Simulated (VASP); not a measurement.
The system is InGaO.

```xyz
12
Lattice="3.2017 -0.0260 0.0250 -3.2468 5.3871 0.0136 0.1116 0.0994 14.3624" Properties=species:S:1:pos:R:3 pbc="T T T"
In    0.0807    1.7637    8.6326
In   -1.5841    4.5053    8.6329
In    1.6204    0.9259    5.8515
In    0.1606    3.5767    5.8314
Ga   -3.1373    5.3195    1.2559
Ga   -1.5996    2.7005    1.2418
Ga    0.0067    5.4082   13.0193
Ga   -1.5586    2.8473   13.1430
O    -0.0668    1.7917    2.0440
O    -1.6317    4.4475    1.9812
O     1.6700    0.9697   12.4003
O     0.1512    3.6403   12.4054
```

The cell was built by a generator and needn't be a form met in nature.

```yaml
Program: VASP 6.6.1
Task: relaxation of cell and atoms
Functional: PBE
Potentials_or_basis: VASP PAW PBE potentials, release 64 (In_d, Ga_d, O)
Cutoff: 520 eV
k_mesh: 4 × 4 × 2
Occupations: gaussian, width 0.15 eV
Spin: no spin polarisation
```

At the start: pressure 1.2 GPa; volume 20.54 Å³/atom.

Problem. Where does the relaxation end?

Solution. Over 24 steps the energy falls by 60.6 meV/atom and the volume is 20.87 Å³/atom (+1.6 %); space group P1 (No. 1, to 0.05 Å).

The path:
| step | energy change (eV) | largest force (eV/Å) | pressure (GPa) | volume (Å³) |
| --- | --- | --- | --- | --- |
| 1 | 0.0000 | 1.5809 | 1.22 | 246.48 |
| 2 | -0.3822 | 0.5130 | -1.14 | 252.08 |
| 3 | -0.3859 | 0.5967 | -0.94 | 252.64 |
| 4 | -0.5575 | 0.6813 | -0.22 | 249.75 |
| 5 | -0.5709 | 0.8425 | 0.18 | 248.90 |
| 6 | -0.6596 | 0.3077 | 0.05 | 248.72 |
| 7 | -0.6621 | 0.3698 | 0.08 | 248.69 |
| 8 | -0.6928 | 0.2106 | -0.36 | 249.09 |
| 9 | -0.7048 | 0.1890 | -0.25 | 249.38 |
| 10 | -0.7032 | 0.3761 | -0.46 | 249.95 |
| 11 | -0.7079 | 0.2585 | 0.22 | 249.59 |
| 12 | -0.7217 | 0.1217 | -0.21 | 251.33 |
| 13 | -0.7217 | 0.1262 | -0.26 | 251.38 |
| 14 | -0.7251 | 0.0872 | 0.02 | 250.20 |
| 15 | -0.7251 | 0.0831 | -0.04 | 250.25 |
| 16 | -0.7251 | 0.0867 | 0.14 | 250.22 |
| 17 | -0.7260 | 0.1127 | -0.31 | 250.43 |
| 18 | -0.7263 | 0.0656 | 0.04 | 250.36 |
| 19 | -0.7262 | 0.0843 | -0.10 | 250.37 |
| 20 | -0.7263 | 0.0684 | -0.05 | 250.37 |
| 21 | -0.7272 | 0.0539 | 0.38 | 250.15 |
| 22 | -0.7271 | 0.0498 | 0.00 | 250.17 |
| 23 | -0.7272 | 0.0525 | 0.06 | 250.16 |
| 24 | -0.7278 | 0.0267 | -0.13 | 250.45 |

Final structure:
```cif
data_structure
_symmetry_space_group_name_H-M 'P 1'
_symmetry_Int_Tables_number 1
_cell_length_a 3.0874
_cell_length_b 6.3365
_cell_length_c 14.6749
_cell_angle_alpha 90.122
_cell_angle_beta 89.922
_cell_angle_gamma 119.262
_cell_volume 250.45
loop_
_atom_site_label
_atom_site_type_symbol
_atom_site_fract_x
_atom_site_fract_y
_atom_site_fract_z
_atom_site_occupancy
In1 In 0.33068 0.32265 0.61267 1
In2 In 0.31531 0.82271 0.61176 1
In3 In 0.67019 0.16387 0.39381 1
In4 In 0.69945 0.66439 0.39204 1
Ga1 Ga 0.99194 0.99341 0.08476 1
Ga2 Ga 0.99212 0.49282 0.08508 1
Ga3 Ga 0.00388 0.00068 0.91319 1
Ga4 Ga 0.00301 0.50018 0.91350 1
O1 O 0.32250 0.32362 0.13529 1
O2 O 0.32171 0.82376 0.13475 1
O3 O 0.67332 0.16999 0.86294 1
O4 O 0.67337 0.66996 0.86340 1
```

Caveat: the k mesh is coarse (spacing up to 0.58 Å⁻¹), so the values aren't converged.

Timing: the PBE cell relaxation behind this (12 atoms in its input) took 16 min of wall time on 4 MPI ranks of Intel Xeon Platinum 8259CL (Skylake/Cascade Lake). Command: `mpirun -np 4 vasp_std > vasp.out`. The host was shared with other jobs.
